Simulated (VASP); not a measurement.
Set up this calculation in VASP 6.6.1, as the native input.

| Item | Value |
| --- | --- |
| Task | single point |
| Functional | PBE |
| Potentials or basis | VASP PAW PBE potentials, release 64 (Pt, Zn, Cd) |
| Cutoff | 520 eV |
| k mesh | 2 × 5 × 2 |
| Occupations | methfessel-paxton, width 0.15 eV |
| Spin | no spin polarisation |
| Dipole correction | no |
| Further INCAR settings | ALGO = Fast; EDIFF = 1e-07; NBANDS = 30 |

The structure of ZnCdPt2 lies in POSCAR:

```
ZnCdPt2
1.0
    7.2298190000      0.0000000000      0.0000000000
   -0.0970760000      2.8484480000      0.0000000000
    0.0000000000      0.0000000000     10.9429070000
Pt Zn Cd
2 1 1
Direct
    0.2337342328      0.5710288550      0.2077760507
    0.7892939108      0.5794646769      0.1845484020
    0.0326865026      0.9665674079      0.0751405454
    0.5224366749      0.0682722662      0.0597469210
```

The cell was built by a generator and needn't be a form met in nature.

One way to write it, as run:

INCAR

```
SYSTEM = ZnCdPt2
PREC     = Accurate       ! precision mode
ENCUT    = 520            ! plane-wave cutoff, eV
EDIFF    = 1E-7           ! SCF threshold, eV
ISMEAR   = 1              ! smearing method
SIGMA    = 0.15           ! smearing width, eV
LREAL    = .False.        ! projectors in reciprocal space
LASPH    = .True.         ! aspherical terms in the spheres
NELM     = 100            ! most SCF steps
ALGO     = Fast           ! electronic algorithm
ISIF     = 2              ! what is computed and relaxed
LWAVE    = .False.        ! write WAVECAR
LCHARG   = .False.        ! write CHGCAR
GGA      = PE             ! functional
NBANDS   = 30             ! bands
```

KPOINTS

```
Automatic mesh
0
Gamma
  2 5 2
  0 0 0
```

Potentials or basis: VASP PAW PBE potentials, release 64 (Pt, Zn, Cd).

Launch:

```sh
$ cat potpaw_PBE.64/Pt/POTCAR potpaw_PBE.64/Zn/POTCAR potpaw_PBE.64/Cd/POTCAR > POTCAR
$ mpirun -np 1 vasp_std > vasp.out
```

It gave:

```yaml
Largest_force: 1.342 eV/Å
Band_gap_on_the_k_mesh: none (metal or under the smearing width)
```

Caveat: the k mesh is coarse (spacing up to 0.44 Å⁻¹), so the values aren't converged.

Wall time 61 s on 1 thread of Intel(R) Xeon(R) 6975P-C (Granite Rapids), on a shared host, peak memory 0.37 GiB.
